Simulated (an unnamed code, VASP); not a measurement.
One calculation of GeH2C, two programs

```
C Ge H
1.0
     3.25251    0.00000    0.00000
    -1.62626    2.81676    0.00000
     0.00000    0.00000   32.00000
C Ge H
1 1 2
Direct
  0.33333 0.66667 0.50963
  0.66667 0.33333 0.49045
  0.33333 0.66667 0.54406
  0.66667 0.33333 0.44211
```

The cell was built by a generator and needn't be a form met in nature.

Alike in both runs: functional PBE; dispersion D3(BJ); k mesh 9 × 9 × 1; occupations gaussian, width 0.1 eV; no spin polarisation.

The unnamed code relaxed the structure, and its values are those at the end. VASP's run is a single point on that final structure, the one shown.

```csv
,VASP,unnamed code
version,VASP 6.6.1,unnamed code
potentials or method,"VASP PAW PBE potentials, release 64 (C, Ge_d, H)","scalar-relativistic, plane waves, PAW"
plane-wave cutoff (eV),520,420
valence electrons in the cell,20,20
```

```tsv
	VASP	unnamed code	unnamed code less VASP
gap on the k mesh at the Fermi level (eV)	3.34	3.34	-0.004
least direct gap on the mesh (eV)	3.34	3.34	-0.004
rms of the force components (eV/Å)	0.016	0.002	-0.0144
```

A hybrid or GW would open this gap; PBE tends to underestimate it.

Run times:

- unnamed code: 23 s of wall time on 1 thread of an Intel Xeon 6975P-C (Granite Rapids), started by `dft run input.yaml --threads 1 --pin off --max-ram 3072MiB --backend cpu --events-out ev --progress --plain --runs-dir out`.

Each run was timed once on a shared host, so it is rough. The unnamed code's time covers its whole relaxation, of 6 steps. The unnamed code was a development build.
